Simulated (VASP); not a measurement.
All values below come from PBEsol GGA, VASP's PBE PAW potentials (set 64) (plane waves; VASP).

A VASP calculation is set up with these files.

### KPOINTS
```
Automatic
0
gamma
  12 12 12
0 0 0
```

**INCAR**
```
SYSTEM = NaF
PREC = Accurate
ENCUT = 520
EDIFF = 1E-7
NELM = 100
ALGO = Normal
LREAL = .FALSE.
LASPH = .TRUE.
ISMEAR = 0
SIGMA = 0.01
GGA = PS
LWAVE = .FALSE.
LCHARG = .FALSE.
LOPTICS = .TRUE.
NBANDS = 33
NEDOS = 1001
CSHIFT = 0.1
```

**POSCAR**
```
NaF
1.0
  0.0000000000   2.3150000000   2.3150000000
  2.3150000000   0.0000000000   2.3150000000
  2.3150000000   2.3150000000   0.0000000000
Na F
1 1
Cartesian
  0.0000000000   0.0000000000   0.0000000000
  2.3150000000   2.3150000000   2.3150000000
```

POTCAR, in this order: Na_pv F (PBE.64 set). Program: vasp_std.

What will the output report for the number of irreducible k-points (NKPTS), largest plane-wave count, number of space-group operations, FFT grid (NGX, NGY, NGZ)?

The number of irreducible k-points (NKPTS) is 72, the largest plane-wave count is 692 and the number of space-group operations is 48. The FFT grid (NGX, NGY, NGZ) is 24 × 24 × 24.

The compound is NaF in the rock salt structure. The cell was not relaxed at this level.
